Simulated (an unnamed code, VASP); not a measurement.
# Cross-check of As between VASP and the unnamed code, part 2 of 2

One calculation is typed for both programs; each brings its own data sets. How far apart do they land? The cell is taken from a series of runs on this material, whose earlier steps may have relaxed, scaled, displaced or heated it; both programs get it as it stands.

VASP 6.6.1 and the unnamed code.

So far: The structure; VASP: zone-centre phonons, PBE, pair 1; the unnamed code: zone-centre phonons, PBE, pair 1; Differences.

### Step 5. VASP: zone-centre phonons, PBE, pair 2

Level of this step: PBE; plane waves and PAW (As) (VASP).

Second derivatives magnify differences that forces hide, and they need a tight electronic threshold.

The input, INCAR:

```
SYSTEM = As
PREC = Accurate
ENCUT = 500
EDIFF = 1E-08
NELM = 120
ISMEAR = 0
SIGMA = 0.01
LREAL = .FALSE.
ALGO = Normal
GGA = PE
NBANDS = 11
LORBIT = 11
LWAVE = .FALSE.
LCHARG = .FALSE.
ISIF = 2
IBRION = 8
LASPH = .TRUE.
GGA_COMPAT = .FALSE.
EFERMI = MIDGAP
NELMDL = -8
KPAR = 2
```

The input, POSCAR:

```
As
1.0
    3.6062387400      0.0000000000      0.0000000000
   -1.8031193700      3.1543253045      0.0000000000
    0.0000000000      0.0000000000     26.5800000000
As
2
Direct
    0.3336435292      0.6672870582      0.4022929763
    0.6663564711      0.3327129420      0.3501524714
```

The input, KPOINTS:

```
Automatic mesh
0
Gamma
9 9 1
0 0 0
```

The projector-augmented-wave data sets are As (PBE family, release 64).

The run is started by

```sh
mpirun -np 2 vasp_std
```

Numbers of over 12 decimals in the logs are rounded to 6 here.

What it wrote:

```text
[... set-up lines as in an earlier step ...]
 entering main loop
       N       E                     dE             d eps       ncg     rms          rms(c)
DAV:   1     0.633067265836E+02    0.63307E+02   -0.26868E+03   550   0.556E+02
DAV:   2    -0.266509076175E+01   -0.65972E+02   -0.57780E+02   880   0.909E+01
DAV:   3    -0.928561065397E+01   -0.66205E+01   -0.65955E+01   796   0.402E+01
DAV:   4    -0.938866628662E+01   -0.10306E+00   -0.10301E+00   752   0.556E+00
[...]
DAV:  24    -0.932963998200E+01   -0.42292E-07    0.17769E-10   632   0.460E-05    0.732E-06
DAV:  25    -0.932963999572E+01   -0.13725E-07    0.42502E-10   607   0.237E-05    0.247E-06
DAV:  26    -0.932963999944E+01   -0.37187E-08    0.52132E-10   493   0.103E-05
   1 F= -.93296400E+01 E0= -.93296400E+01  d E =0.000000E+00
 Linear response reoptimize wavefunctions to high precision
DAV:   1    -0.932963999988E+01   -0.43491E-09    0.54220E-10   697   0.322E-06
DAV:   2    -0.932963999984E+01    0.36152E-10    0.54504E-10   431   0.425E-07
 Linear response DOF=           3
 Linear response progress:
[...]
RMM:   9    -0.378467108495E-01   -0.32246E-07   -0.13018E-08  1044   0.544E-05    0.891E-06
RMM:  10    -0.378466864434E-01    0.24406E-07   -0.32216E-09  1076   0.238E-05    0.224E-06
RMM:  11    -0.378466887695E-01   -0.23262E-08   -0.34975E-09  1011   0.658E-06    0.697E-07
 first order change of Fermi-energy   0.12772E+01
 force on displaced ion       1 direction 2 :   0.000  -7.623  -0.085
 Linear response progress:
  Degree of freedom:   3/  3
       N       E                     dE             d eps       ncg     rms          rms(c)
RMM:   1    -0.671238104525E-01   -0.67124E-01    0.42790E-02  1243   0.107E+00
RMM:   2    -0.656080376606E-01    0.15158E-02   -0.19159E-03   933   0.251E-01    0.868E-02
RMM:   3    -0.651395303217E-01    0.46851E-03   -0.21569E-04  1008   0.737E-02    0.517E-02
RMM:   4    -0.648005566362E-01    0.33897E-03   -0.23343E-04  1029   0.734E-02    0.146E-02
[...]
RMM:  16    -0.648781320839E-01   -0.14463E-07    0.14602E-08  1091   0.212E-05    0.413E-06
RMM:  17    -0.648781199366E-01    0.12147E-07    0.21256E-08  1103   0.184E-05    0.303E-06
RMM:  18    -0.648781256500E-01   -0.57134E-08    0.21497E-08   986   0.565E-06    0.117E-06
 first order change of Fermi-energy   0.31097E+01
 force on displaced ion       1 direction 3 :   0.000  -0.090 -12.733
 Linear response finished
```

OUTCAR, selected parts (step 5):

```text
  Total        0.0053002     -0.2921992      0.1096912      0.0000000      0.0015210      0.0000000
  in kB        0.0280859     -1.5483660      0.5812548      0.0000000      0.0080597      0.0000000
  external PRESSURE =      -0.3130085 kB  Pullay stress =       0.0000000 kB

 POSITION                                       TOTAL-FORCE (eV/Angst)
 -----------------------------------------------------------------------------------
      0.00000      2.10484     10.69295         0.000000      0.001116      0.080758
      1.80312      1.04948      9.30705         0.000000     -0.001116     -0.080758
 -----------------------------------------------------------------------------------
    total drift:                               -0.000000      0.000000     -0.000000

[... 1 part as in an earlier step ...]

[... 1 further part left out ...]
```

### Step 6. The unnamed code: zone-centre phonons, PBE, pair 2

The same cell, functional and mesh now go to the unnamed code, which takes its cutoff from its data sets.

The cell is taken from a series of runs on this material, whose earlier steps may have relaxed, scaled, displaced or heated it; both programs get it as it stands.

The input, input.yaml:

```yaml
crystal:
  lattice:
    - [3.60623874, 0.0, 0.0]
    - [-1.80311937, 3.1543253045, 0.0]
    - [0.0, 0.0, 26.58]
  atoms:
    - { symbol: As, position: [0.333643529, 0.6672870581, 0.4022929763] }
    - { symbol: As, position: [0.666356471, 0.3327129419, 0.3501524714] }
  periodic: [true, true, false]
kpoints:
  mp_grid: { grid: [9, 9, 1] }
hamiltonian:
  xc: pbe
  pseudopotentials: { kind: paw, paw: { folder: soft_1 } }
scf:
  occupations: { method: fixed }
output:
  eigenvalues: true
phonons:
  method: dfpt
```

The run is started by

```sh
dft run input.yaml --threads 4 --pin off --max-ram 16384MiB --backend cpu --events-out ev --progress --plain --runs-dir out
```

What it wrote:

```text
[...]
Crystal: 2 atoms, lattice volume = 302.354 Å³
Basis set: ecut = 420 eV, 5833 PW (Γ), exchange–correlation on 50×50×360 points (8 copies of the dense FFT grid, shifted against one another)
Bands: 19, of which v1, the nominal top of the filled ones, is band 15 counted from 1 (14 counted from 0)
Symmetry: 4 space group operations
[...]
k-point 24: bands = [... 11 lower, -13.6423, -8.6478, -8.4892, -6.1226, -2.3670, -2.2144, -0.6763, 1.5583]
  ° read free of the cell's end (the report's vacuum.weakly_bound_levels)
[...]
ASR residual: 1.157e-4 → 0.000e0 eV/Å²; symmetrization residual: 8.146e-6 eV/Å²
[...]
ASR residual per site (eV/Å²): 1.16e-4 1.16e-4
  Γ frequencies (cm⁻¹): 0.00 0.00 0.00 232.82 234.97 300.79
[...]
[key lines of the parts left out:]
SCF converged after 8 iterations
Free energy (F): -9712.278076 eV
Fermi energy:    -5.386815 eV
```

It took 17 s on 4 threads of Intel Xeon Platinum 8488C (Sapphire Rapids), shared host; peak memory 0.98 GiB.

### Step 7. Differences

What differs besides the data sets and the points named for the pairs above, as far as they apply: the data sets hold 30 valence electrons in the unnamed code (on its PAW soft_1 files) and 10 in VASP. Total energies have different zeros and are not compared.

Both answers:

| quantity | unnamed code | VASP | difference |
| --- | --- | --- | --- |
| optical mode 1 (cm⁻¹) | 232.8 | 235.2 | -1.02 % |
| optical mode 2 (cm⁻¹) | 235.0 | 237.5 | -1.06 % |
| optical mode 3 (cm⁻¹) | 300.8 | 304.0 | -1.07 % |

Modes are paired by rising frequency, not by their patterns, so a pair may set unlike modes beside each other; they are those without the splitting of longitudinal modes. Where the cell holds vacuum, a pressure given here is an average over it and none of the material.

### Step 8. VASP: zone-centre phonons, PBE, pair 3

Second derivatives magnify differences that forces hide, and they need a tight electronic threshold.

INCAR is that of step 5.

The input, POSCAR:

```
As
1.0
    3.6783635148      0.0000000000      0.0000000000
   -1.8391817574      3.1230943609      0.0000000000
    0.0000000000      0.0000000000     26.5800000000
As
2
Direct
    0.3326965528      0.6653931056      0.4022026452
    0.6673034472      0.3346068946      0.3502428025
```

KPOINTS is that of step 5.

The run is started by

```sh
mpirun -np 2 vasp_std
```

What it wrote:

```text
[... set-up lines as in an earlier step ...]
 entering main loop
       N       E                     dE             d eps       ncg     rms          rms(c)
DAV:   1     0.627919706839E+02    0.62792E+02   -0.26854E+03   550   0.556E+02
DAV:   2    -0.274553366907E+01   -0.65538E+02   -0.59034E+02   874   0.904E+01
DAV:   3    -0.931565340932E+01   -0.65701E+01   -0.65604E+01   874   0.402E+01
DAV:   4    -0.938280710489E+01   -0.67154E-01   -0.67139E-01   730   0.464E+00
[...]
DAV:  24    -0.932474397341E+01   -0.52710E-07    0.14080E-11   657   0.523E-05    0.832E-06
DAV:  25    -0.932474399036E+01   -0.16956E-07    0.42226E-10   630   0.268E-05    0.222E-06
DAV:  26    -0.932474399437E+01   -0.40092E-08    0.54202E-10   502   0.103E-05
   1 F= -.93247440E+01 E0= -.93247440E+01  d E =0.000000E+00
 Linear response reoptimize wavefunctions to high precision
DAV:   1    -0.932474399507E+01   -0.69673E-09    0.56314E-10   661   0.419E-06
DAV:   2    -0.932474399505E+01    0.17735E-10    0.56382E-10   449   0.614E-07
 Linear response DOF=           3
 Linear response progress:
[...]
RMM:  10    -0.377438115671E-01    0.19686E-07    0.28965E-10  1072   0.221E-05    0.220E-06
RMM:  11    -0.377438139737E-01   -0.24066E-08    0.85103E-10  1026   0.581E-06    0.537E-07
 first order change of Fermi-energy  -0.77316E+00
 force on displaced ion       1 direction 2 :  -0.000  -7.715   0.183
 Linear response progress:
  Degree of freedom:   3/  3
       N       E                     dE             d eps       ncg     rms          rms(c)
RMM:   1    -0.668181502746E-01   -0.66818E-01    0.42725E-02  1241   0.107E+00
RMM:   2    -0.653065328213E-01    0.15116E-02   -0.18797E-03   934   0.249E-01    0.860E-02
RMM:   3    -0.648385240554E-01    0.46801E-03   -0.22115E-04  1004   0.733E-02    0.512E-02
RMM:   4    -0.645002669016E-01    0.33826E-03   -0.25383E-04  1029   0.733E-02    0.145E-02
RMM:   5    -0.645321169605E-01   -0.31850E-04   -0.17172E-06  1051   0.135E-02    0.294E-03
RMM:   6    -0.645489679200E-01   -0.16851E-04   -0.49351E-07  1051   0.402E-03    0.153E-03
RMM:   7    -0.645618988004E-01   -0.12931E-04   -0.87438E-07  1032   0.326E-03    0.942E-04
RMM:   8    -0.645619025864E-01   -0.37861E-08   -0.51549E-08  1010   0.625E-04    0.479E-04
 first order change of Fermi-energy   0.29745E+01
 force on displaced ion       1 direction 3 :   0.000   0.182 -12.568
 Linear response finished
```

Parts of OUTCAR (step 8):

```text
  Total       -0.6289441     -0.0671140      0.1066450      0.0000000     -0.0029885      0.0000000
  in kB       -3.3001060     -0.3521512      0.5595727      0.0000000     -0.0156809      0.0000000
  external PRESSURE =      -1.0308948 kB  Pullay stress =       0.0000000 kB

 POSITION                                       TOTAL-FORCE (eV/Angst)
 -----------------------------------------------------------------------------------
      0.00000      2.07809     10.69055         0.000000     -0.002070      0.078816
      1.83918      1.04501      9.30945         0.000000      0.002070     -0.078816
 -----------------------------------------------------------------------------------
    total drift:                                0.000000     -0.000000     -0.000000

[... 1 part as in an earlier step ...]

[... 1 further part left out ...]
```

### Step 9. The unnamed code: zone-centre phonons, PBE, pair 3

The same cell, functional and mesh now go to the unnamed code, which takes its cutoff from its data sets.

The cell is taken from a series of runs on this material, whose earlier steps may have relaxed, scaled, displaced or heated it; both programs get it as it stands.

input.yaml, the sections that differ from step 6:

```yaml
crystal:
  lattice:
    - [3.6783635148, 0.0, 0.0]
    - [-1.8391817574, 3.1230943609, 0.0]
    - [0.0, 0.0, 26.58]
  atoms:
    - { symbol: As, position: [0.3326965528, 0.6653931055, 0.4022026452] }
    - { symbol: As, position: [0.6673034472, 0.3346068945, 0.3502428025] }
  periodic: [true, true, false]
# kpoints, hamiltonian, scf, output, phonons: as in step 6
```

The run is started by

```sh
dft run input.yaml --threads 4 --pin off --max-ram 16384MiB --backend cpu --events-out ev --progress --plain --runs-dir out
```

What it wrote:

```text
[...]
Crystal: 2 atoms, lattice volume = 305.348 Å³
Basis set: ecut = 420 eV, 5921 PW (Γ), exchange–correlation on 50×50×360 points (8 copies of the dense FFT grid, shifted against one another)
Bands: 19, of which v1, the nominal top of the filled ones, is band 15 counted from 1 (14 counted from 0)
Symmetry: 4 space group operations
[...]
k-point 24: bands = [... 11 lower, -13.6519, -8.6175, -8.4523, -6.1417, -2.3692, -2.1666, -0.5549, 1.5441]
  ° read free of the cell's end (the report's vacuum.weakly_bound_levels)
[...]
ASR residual: 2.079e-4 → 0.000e0 eV/Å²; symmetrization residual: 9.605e-6 eV/Å²
[...]
ASR residual per site (eV/Å²): 1.84e-4 2.08e-4
  Γ frequencies (cm⁻¹): 0.00 0.00 0.00 229.87 234.18 298.91
[...]
[key lines of the parts left out:]
SCF converged after 8 iterations
Free energy (F): -9712.272887 eV
Fermi energy:    -5.405366 eV
```

Elapsed: 20 s, on 4 threads of Intel Xeon Platinum 8488C (Sapphire Rapids), shared host; peak memory 0.98 GiB.

### Step 10. Comparison

What differs besides the data sets and the points named for the pairs above, as far as they apply: the data sets hold 30 valence electrons in the unnamed code (on its PAW soft_1 files) and 10 in VASP. Total energies have different zeros and are not compared.

The two programs side by side:

| quantity | unnamed code | VASP | difference |
| --- | --- | --- | --- |
| optical mode 1 (cm⁻¹) | 229.9 | 232.2 | -1.02 % |
| optical mode 2 (cm⁻¹) | 234.2 | 236.6 | -1.00 % |
| optical mode 3 (cm⁻¹) | 298.9 | 302.1 | -1.07 % |

Modes are paired by rising frequency, not by their patterns, so a pair may set unlike modes beside each other; they are those without the splitting of longitudinal modes. Where the cell holds vacuum, a pressure given here is an average over it and none of the material.

### Step 11. Results

| Item | Value |
| --- | --- |
| r.m.s. difference of the optical zone-centre modes, each program's sorted by frequency (zone-centre phonons, PBE, pair 1) | 2.7 cm⁻¹ |
| difference in optical mode 1 (zone-centre phonons, PBE, pair 1) | -1.1 % |
| r.m.s. difference of the optical zone-centre modes, each program's sorted by frequency (zone-centre phonons, PBE, pair 2) | 2.8 cm⁻¹ |
| difference in optical mode 3 (zone-centre phonons, PBE, pair 2) | -1.1 % |
| r.m.s. difference of the optical zone-centre modes, each program's sorted by frequency (zone-centre phonons, PBE, pair 3) | 2.7 cm⁻¹ |
| difference in optical mode 3 (zone-centre phonons, PBE, pair 3) | -1.1 % |

**Reading.** The r.m.s. difference of the optical zone-centre modes, each program's sorted by frequency is 2.7 cm⁻¹ (zone-centre phonons, PBE, pair 1). The data sets hold unlike numbers of valence electrons (30 in the unnamed code and 10 in VASP), so part of the differences may come from the potentials. Among the rows given in per cent, the largest difference of the zone-centre phonons, PBE, pair 1 pair is in optical mode 1, -1.1 %. Among the rows given in per cent, the largest difference of the zone-centre phonons, PBE, pair 2 pair is in optical mode 3, -1.1 %. Among the rows given in per cent, the largest difference of the zone-centre phonons, PBE, pair 3 pair is in optical mode 3, -1.1 %. 2 further pairs of this series are not shown here. How closely two codes agree says nothing of how well the functional describes the real material.

[Lines on the potential files, build, host, timing and source positions are cut from VASP's logs without a mark.]

[Logs are printed without paths, hosts, clocks, repeated set-up lines and the standing remarks that a program may print on its own settings, such as how far it seeks lower states.]

[Hosts, paths, dates, database ids (printed as entryN), source tags and the programs' standing remarks are cut or masked in the printed files.]

[VASP runs that did not converge can be left out without a line of their own.]
